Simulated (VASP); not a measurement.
# AlPCl2 in VASP: notebook

The runs below take AlPCl2 through single point, relaxation of the atoms, with PBE+D3(BJ).

Everything below comes from runs of VASP 6.6.1. Logs are shortened: lines on timing, memory, paths and dates and some standing lists are left out, and cuts for length are marked.

## 1. The structure

The cell holds a slab with vacuum, 4 atoms: a = 3.930 Å, b = 3.930 Å, c = 33.960 Å, α = 90.00°, β = 90.00°, γ = 120.00°.

The cell was built by a generator and needn't be a form met in nature.

## 2. Single point, PBE+D3(BJ)

The input, INCAR:

```
SYSTEM = AlPCl2
ALGO = Normal
DIPOL = 0.5 0.5 0.472
EDIFF = 1E-6
ENCUT = 520
GGA = PE
IDIPOL = 3
ISIF = 2
ISMEAR = 0
IVDW = 12
LASPH = .TRUE.
LCHARG = .TRUE.
LDIPOL = .TRUE.
LELF = .TRUE.
LREAL = .FALSE.
LVACPOTAV = .TRUE.
LVHAR = .TRUE.
LWAVE = .FALSE.
NBANDS = 19
NELM = 100
PREC = Accurate
SIGMA = 0.02
```

The input, KPOINTS:

```
k-points
0
G
  9 9 1
  0 0 0
```

The input, POSCAR:

```
AlPCl2
1.0
    3.9298793619      0.0000000000      0.0000000000
   -1.9649396809      3.4033753613      0.0000000000
    0.0000000000      0.0000000000     33.9600000000
Al P Cl
1 1 2
Direct
    0.3333333333      0.6666666667      0.4832835651
    0.6666666667      0.3333333333      0.4606817159
    0.3333333333      0.6666666667      0.5450496190
    0.6666666667      0.3333333333      0.3996776795
```

Potentials or basis: VASP PAW PBE potentials, release 64 (Al, P, Cl).

The run is started by

```
cat potpaw_PBE.64/Al/POTCAR potpaw_PBE.64/P/POTCAR potpaw_PBE.64/Cl/POTCAR > POTCAR
mpirun -np 1 vasp_std > vasp.out
```

OUTCAR:

```text
SYSTEM = AlPCl2
   EDIFF = 1E-6
   ENCUT = 520
   GGA = PE
   ISIF = 2
   ISMEAR = 0
   IVDW = 12
   LASPH = .TRUE.
   LREAL = .FALSE.
   NELM = 100
   PREC = Accurate
 IVDW          = 12

 ion  position               nearest neighbor table
   1  0.333  0.667  0.483-   3 2.10   2 2.40   2 2.40   2 2.40
   2  0.667  0.333  0.461-   4 2.07   1 2.40   1 2.40   1 2.40
   3  0.333  0.667  0.545-   1 2.10
   4  0.667  0.333  0.400-   2 2.07

  LATTYP: Found a hexagonal cell.
 ALAT       =     3.9298793619
 C/A-ratio  =     8.6414866393

  Lattice vectors:

 A1 = (   3.9298793619,   0.0000000000,   0.0000000000)
 A2 = (  -1.9649396809,   3.4033753613,   0.0000000000)
 A3 = (   0.0000000000,   0.0000000000,  33.9600000000)

Analysis of symmetry for initial positions (statically):
=====================================================================
 Subroutine PRICEL returns:
 Original cell was already a primitive cell.

 Routine SETGRP: Setting up the symmetry group for a
 hexagonal supercell.

 Subroutine GETGRP returns: Found  6 space group operations
 (whereof  6 operations were pure point group operations)
 out of a pool of 24 trial point group operations.

The static configuration has the point symmetry C_3v.

Analysis of symmetry for dynamics (positions and initial velocities):
=====================================================================
 Subroutine PRICEL returns:
 Original cell was already a primitive cell.

 Routine SETGRP: Setting up the symmetry group for a
 hexagonal supercell.

 Subroutine GETGRP returns: Found  6 space group operations
 (whereof  6 operations were pure point group operations)
 out of a pool of 24 trial point group operations.

The dynamic configuration has the point symmetry C_3v.

 Subroutine INISYM returns: Found  6 space group operations
 (whereof  6 operations are pure point group operations),
 and found     1 'primitive' translations

----------------------------------------------------------------------------------------

                                     Primitive cell

  volume of cell :     454.2101

  direct lattice vectors                    reciprocal lattice vectors
     3.929879362  0.000000000  0.000000000     0.254460737  0.146912975  0.000000000
    -1.964939681  3.403375361  0.000000000     0.000000000  0.293825950  0.000000000
     0.000000000  0.000000000 33.960000000     0.000000000  0.000000000  0.029446408

[... 79 lines left out ...]
   NFREE  =      0    steps in history (QN), initial steepest desc. (CG)
   ISIF   =      2    stress and relaxation
   ISYM   =      2    0-nonsym 1-usesym 2-fastsym
   POTIM  = 0.5000    time-step for ionic-motion
   TEBEG  =    0.0;   TEEND  =   0.0 temperature during run
   PSTRESS=    0.0 pullay stress
   NELECT =      22.0000    total number of electrons
   NUPDOWN=      -1.0000    fix difference up-down
   EMIN   =  10.00;   EMAX   =-10.00  energy-range for DOS
   EFERMI =   0.00;   METHOD = LEGACY
   ISMEAR =     0;   SIGMA  =   0.02  broadening in eV -4-tet -1-fermi 0-gaus
   EFERMI_NEDOS =   21; number of points for ismear=-14 and -15
   IALGO  =     38    algorithm
   IMIX   =      4    mixing-type and parameters
     AMIX     =   0.40;   BMIX     =  1.00
     AMIX_MAG =   1.60;   BMIX_MAG =  1.00
  volume/ion in A,a.u.               =     113.55       766.29
  Fermi-wavevector in a.u.,A,eV,Ry     =   0.596756  1.127705  4.845276  0.356118
  Thomas-Fermi vector in A             =   1.647223
   LORBIT       =      0    0 simple, 1 ext, 2 COOP (PROOUT), +10 PAW based schemes
   GGA     = PE    functional components
   LHFCALC =     F    Hartree Fock is set to
   AEXX    =    0.0000 exact exchange contribution
   IVDW    =    12    specifies the selected vdW correction
   LEPSILON=     F    determine dielectric tensor
   LRPA    =     F    only Hartree local field effects (RPA)
 non-spin polarized calculation
 Gauss-broadening in eV      SIGMA  =   0.02
  energy-cutoff  :      520.00
  volume of cell :      454.21
 maximum number of plane-waves:     12325
 NGX is ok and might be reduce to    30
   NGX = 15   NGY = 15   NGZ =127

 dipolmoment           0.000000      0.000000     -0.000001 electrons x Angstroem

 number of electron      22.0000002 magnetization

 dipolmoment           0.000000      0.000000      0.092064 electrons x Angstroem

 Free energy of the ion-electron system (eV)
  ---------------------------------------------------
  ext. energy  EPLUGINS =         0.00000000
  ---------------------------------------------------
  free energy    TOTEN  =       -16.11387794 eV

  energy without entropy =      -16.11387794  energy(sigma->0) =      -16.11387794

 E-fermi :  -4.5676     XC(G=0):  -2.0993

 val. band max:       -4.7260297268   @ k =   0.0000   0.0000   0.0000
 cond. band min:      -2.8298535578   @ k =   0.0000   0.0000   0.0000
 fundamental gap:      1.8961761690
 Fermi energy:        -4.5675541403

 k-point     1 :       0.0000    0.0000    0.0000
  band No.  band energies     occupation
      1     -20.4486      2.00000
      2     -18.8057      2.00000
      3     -15.1052      2.00000
      4     -10.0490      2.00000
      5      -7.8281      2.00000
      6      -7.3467      2.00000
[... 241 lines left out ...]
      6      -8.8839      2.00000
[... 11 lines left out ...]
     18       4.2498      0.00000
     19       4.3645      0.00000

------------------------ aborting loop because EDIFF is reached ----------------------------------------

 Edisp (eV)   -0.67256

 E8    (eV) :    -0.2713

  FORCE on cell =-STRESS in cart. coord.  units (eV):
  Direction    XX          YY          ZZ          XY          YZ          ZX
  --------------------------------------------------------------------------------------
  -------------------------------------------------------------------------------------
  Total      -0.05437    -0.05437    -0.30590    -0.00000     0.00000    -0.00000
  in kB      -0.19180    -0.19180    -1.07901    -0.00000     0.00000    -0.00000
  external pressure =       -0.49 kB  Pullay stress =        0.00 kB

 VOLUME and BASIS-vectors are now :
 -----------------------------------------------------------------------------
  energy-cutoff  :      520.00
  volume of cell :      454.21
      direct lattice vectors                 reciprocal lattice vectors
     3.929879362  0.000000000  0.000000000     0.254460737  0.146912975  0.000000000
    -1.964939681  3.403375361  0.000000000     0.000000000  0.293825950  0.000000000
     0.000000000  0.000000000 33.960000000     0.000000000  0.000000000  0.029446408

 POSITION                                       TOTAL-FORCE (eV/Angst)
 -----------------------------------------------------------------------------------
     -0.00000      2.26892     16.41231         0.000000      0.000000      0.030670
      1.96494      1.13446     15.64475         0.000000     -0.000000     -0.098456
     -0.00000      2.26892     18.50989         0.000000      0.000000     -0.032570
      1.96494      1.13446     13.57305        -0.000000      0.000000      0.100356
 -----------------------------------------------------------------------------------
    total drift:                               -0.000000      0.000000     -0.000107

  FREE ENERGIE OF THE ION-ELECTRON SYSTEM (eV)
  ---------------------------------------------------
  free  energy   TOTEN  =       -16.7864406874 eV

  energy  without entropy=      -16.7864406874  energy(sigma->0) =      -16.78644069

 vacuum level on the upper side and lower side of the slab         2.434         1.189
```

Run time: 2 min. Hardware: 1 thread of AMD EPYC 9R45 (Zen 5), shared host; peak memory 0.55 GiB.

Results:

```yaml
Free_energy: -16.7864 eV
Largest_force: 0.100 eV/Å
Band_gap_on_the_k_mesh: 1.90 eV, direct
Dispersion_energy_per_atom: -0.168 eV
Ionisation_potential_of_the_upper_face: 7.16 eV
```

Forces on the atoms (eV/Å):
```
Al   0.000  0.000  0.031
P    0.000  0.000 -0.098
Cl   0.000  0.000 -0.033
Cl   0.000  0.000  0.100
```

## 3. Single point, PBE+D3(BJ) (biaxial strain -0.040, atoms relaxed)

The input, INCAR:

```
ALGO = Normal ; DIPOL = 0.5 0.5 0.472
EDIFF = 1E-6 ; ENCUT = 520
GGA = PE ; IDIPOL = 3
ISIF = 2 ; ISMEAR = 0
IVDW = 12 ; LASPH = True
LCHARG = True ; LDIPOL = True
LELF = True ; LREAL = False
LVACPOTAV = True ; LVHAR = True
LWAVE = False ; NBANDS = 19
NELM = 100 ; PREC = Accurate
SIGMA = 0.02
```

The input, KPOINTS:

```
k-points
0
Gamma
  9 9 1
```

The input, POSCAR:

```
AlPCl2
1.0
    3.7726841875      0.0000000000      0.0000000000
   -1.8863420937      3.2672403468      0.0000000000
    0.0000000000      0.0000000000     33.9600000000
Al P Cl
1 1 2
Direct
    0.3333333333      0.6666666667      0.4843476482
    0.6666666667      0.3333333333      0.4595142536
    0.3333333333      0.6666666667      0.5459543078
    0.6666666667      0.3333333333      0.3988763699
```

Potentials or basis: VASP PAW PBE potentials, release 64 (Al, P, Cl).

The run is started by

```
cat potpaw_PBE.64/Al/POTCAR potpaw_PBE.64/P/POTCAR potpaw_PBE.64/Cl/POTCAR > POTCAR
mpirun -np 1 vasp_std > vasp.out
```

It took 1.7 min on 1 thread of AMD EPYC 9R45 (Zen 5), shared host; peak memory 0.5 GiB.

The run converged. Its results:

```
Free energy                            : -16.6969 eV
Largest force                          : 0.105 eV/Å
Band gap on the k mesh                 : 1.64 eV, direct
Dispersion energy per atom             : -0.184 eV
Ionisation potential of the upper face : 6.87 eV
```

Forces on the atoms (eV/Å):
```
Al   0.000  0.000  0.028
P    0.000  0.000 -0.098
Cl   0.000  0.000 -0.035
Cl   0.000  0.000  0.105
```

Levels at points of the mesh, in eV from the valence-band top:
```
           k point  band 9  band 10  band 11  band 12  band 13  band 14
(0.00, 0.00, 0.00)   -1.24     0.00     0.00     1.64     3.68     5.09
```

## 4. Relaxation of the atoms, PBE+D3(BJ) (biaxial strain -0.040, atoms relaxed)

The input, INCAR:

```
ALGO = Normal
DIPOL = 0.5 0.5 0.472
EDIFF = 1E-6
EDIFFG = -0.01
ENCUT = 520
GGA = PE
IBRION = 2
IDIPOL = 3
ISIF = 2
ISMEAR = 0
IVDW = 12
LASPH = True
LCHARG = False
LDIPOL = True
LREAL = False
LWAVE = False
NELM = 100
NSW = 60
PREC = Accurate
SIGMA = 0.02
```

KPOINTS is that of step 3.

The input, POSCAR:

```
AlPCl2
1.0
    3.7726841875      0.0000000000      0.0000000000
   -1.8863420937      3.2672403468      0.0000000000
    0.0000000000      0.0000000000     33.9600000000
Al P Cl
1 1 2
Direct
    0.3333333333      0.6666666667      0.4832835651
    0.6666666667      0.3333333333      0.4606817159
    0.3333333333      0.6666666667      0.5450496190
    0.6666666667      0.3333333333      0.3996776795
```

Potentials or basis: VASP PAW PBE potentials, release 64 (Al, P, Cl).

The run is started by

```
cat potpaw_PBE.64/Al/POTCAR potpaw_PBE.64/P/POTCAR potpaw_PBE.64/Cl/POTCAR > POTCAR
mpirun -np 1 vasp_std > vasp.out
```

OUTCAR:

```text
EDIFF = 1E-6
   EDIFFG = -0.01
   ENCUT = 520
   GGA = PE
   IBRION = 2
   ISIF = 2
   ISMEAR = 0
   IVDW = 12
   LASPH = True
   LREAL = False
   NELM = 100
   NSW = 60
   PREC = Accurate
 IVDW          = 12

 ion  position               nearest neighbor table
   1  0.333  0.667  0.483-   3 2.10   2 2.31   2 2.31   2 2.31
   2  0.667  0.333  0.461-   4 2.07   1 2.31   1 2.31   1 2.31
   3  0.333  0.667  0.545-   1 2.10
   4  0.667  0.333  0.400-   2 2.07

  LATTYP: Found a hexagonal cell.
 ALAT       =     3.7726841875
 C/A-ratio  =     9.0015485824

  Lattice vectors:

 A1 = (   3.7726841875,   0.0000000000,   0.0000000000)
[... 449 lines left out ...]
      3     -15.1382      2.00000
      4     -10.0743      2.00000
      5      -7.7502      2.00000
      6      -7.0147      2.00000
      7      -7.0147      2.00000
      8      -5.5339      2.00000
      9      -5.5339      2.00000
     10      -4.2844      2.00000
     11      -4.2844      2.00000
     12      -2.6313      0.00000
     13      -0.6068      0.00000
     14       0.8024      0.00000
[... 187 lines left out ...]
      4      -9.8499      2.00000
      5      -9.1332      2.00000
      6      -8.8367      2.00000
      7      -7.8966      2.00000
      8      -7.0788      2.00000
      9      -6.4957      2.00000
     10      -6.4874      2.00000
     11      -6.0317      2.00000
     12      -1.2010      0.00000
     13       0.8176      0.00000
     14       1.1179      0.00000
     15       2.7155      0.00000

------------------------ aborting loop because EDIFF is reached ----------------------------------------

 vacuum level on the upper side and lower side of the slab       (xc-potential included)         0.611        -0.656

 Edisp (eV)   -0.73823

 E8    (eV) :    -0.2992

  FORCE on cell =-STRESS in cart. coord.  units (eV):
  Direction    XX          YY          ZZ          XY          YZ          ZX
  --------------------------------------------------------------------------------------
  -------------------------------------------------------------------------------------
  Total       2.24309     2.24309    -0.00983     0.00000    -0.00000     0.00000
  in kB       8.58535     8.58535    -0.03761     0.00000    -0.00000     0.00000
  external pressure =        5.71 kB  Pullay stress =        0.00 kB
[... 19 lines left out ...]
  FREE ENERGIE OF THE ION-ELECTRON SYSTEM (eV)
  ---------------------------------------------------
  free  energy   TOTEN  =       -16.6972609371 eV

  energy  without entropy=      -16.6972609371  energy(sigma->0) =      -16.69726094

 reached required accuracy - stopping structural energy minimisation

 vacuum level on the upper side and lower side of the slab         2.565         1.266
```

Wall time 4.4 min (1 thread of AMD EPYC 9R45 (Zen 5), shared host); peak memory 0.52 GiB.

What came out:

```yaml
Free_energy: -16.6973 eV
Energy_gained_by_relaxing: 5.6 meV/atom
Ionic_steps: 7
Largest_force_after_relaxing: 0.006 eV/Å
Band_gap_on_the_k_mesh: 1.65 eV, direct
Dispersion_energy_per_atom: -0.185 eV
```

Forces in eV/Å, atoms in the order of the input:
```
Al   0.000  0.000  0.000
P    0.000  0.000 -0.004
Cl   0.000  0.000  0.006
Cl   0.000  0.000 -0.001
```

Step by step:
| step | energy change (eV) | largest force (eV/Å) | pressure (GPa) |
| --- | --- | --- | --- |
| 1 | 0.0000 | 0.6797 | 0.73 |
| 2 | -0.0118 | 0.4336 | 0.84 |
| 3 | -0.0144 | 0.2860 | 0.80 |
| 4 | -0.0196 | 0.1759 | 0.71 |
| 5 | -0.0223 | 0.0861 | 0.58 |
| 6 | -0.0223 | 0.0772 | 0.56 |
| 7 | -0.0226 | 0.0058 | 0.57 |

Final structure:
```yaml
crystal:
  lattice:
    - [3.77268, 0.00000, 0.00000]
    - [-1.88634, 3.26724, 0.00000]
    - [0.00000, 0.00000, 33.96000]
  atoms:
    - { symbol: Al, position: [0.33333, 0.66667, 0.48433] }
    - { symbol: P, position: [0.66667, 0.33333, 0.45948] }
    - { symbol: Cl, position: [0.33333, 0.66667, 0.54586] }
    - { symbol: Cl, position: [0.66667, 0.33333, 0.39902] }
```

## 5. Single point, PBE+D3(BJ) (biaxial strain +0.020, atoms relaxed)

The input, INCAR:

```
SYSTEM = AlPCl2
PREC     = Accurate       ! precision mode
ENCUT    = 520            ! plane-wave cutoff, eV
EDIFF    = 1E-7           ! SCF threshold, eV
ISMEAR   = 0              ! smearing method
SIGMA    = 0.02           ! smearing width, eV
LREAL    = .False.        ! projectors in reciprocal space
LASPH    = .True.         ! aspherical terms in the spheres
NELM     = 100            ! most SCF steps
ALGO     = Fast           ! electronic algorithm
ISIF     = 2              ! what is computed and relaxed
LWAVE    = .False.        ! write WAVECAR
LCHARG   = .False.        ! write CHGCAR
LDIPOL   = .True.       
IDIPOL   = 3            
DIPOL    = 0.5 0.5 0.472
GGA      = PE             ! functional
IVDW     = 12             ! dispersion correction
NBANDS   = 19             ! bands
```

The input, KPOINTS:

```
Automatic mesh
0
Gamma
  9 9 1
  0 0 0
```

The input, POSCAR:

```
AlPCl2
1.0
    4.0084769492      0.0000000000      0.0000000000
   -2.0042384746      3.4714428685      0.0000000000
    0.0000000000      0.0000000000     33.9600000000
Al P Cl
1 1 2
Direct
    0.3333333333      0.6666666667      0.4828420876
    0.6666666667      0.3333333333      0.4611658745
    0.3333333333      0.6666666667      0.5446610627
    0.6666666667      0.3333333333      0.4000235547
```

The run is started by

```
cat potpaw_PBE.64/Al/POTCAR potpaw_PBE.64/P/POTCAR potpaw_PBE.64/Cl/POTCAR > POTCAR
mpirun -np 1 vasp_std > vasp.out
```

Wall time 2.1 min (1 thread of AMD EPYC 9R45 (Zen 5), shared host); peak memory 0.52 GiB.

The run converged. Its results:

* Free energy: -16.7643 eV
* Largest force: 0.091 eV/Å
* Band gap on the k mesh: 1.90 eV, direct
* Dispersion energy per atom: -0.161 eV

Forces on the atoms (eV/Å):
```
Al   0.000  0.000  0.026
P    0.000  0.000 -0.091
Cl   0.000  0.000 -0.024
Cl   0.000  0.000  0.090
```

Levels at points of the mesh, in eV from the valence-band top:
| k point | band 8 | band 9 | band 10 | band 11 | band 12 | band 13 | band 14 | band 15 |
| --- | --- | --- | --- | --- | --- | --- | --- | --- |
| (0.00, 0.00, 0.00) | -1.18 | -1.18 | 0.00 | 0.00 | 1.90 | 3.19 | 4.87 | 4.87 |

[end of part 1 of 2]
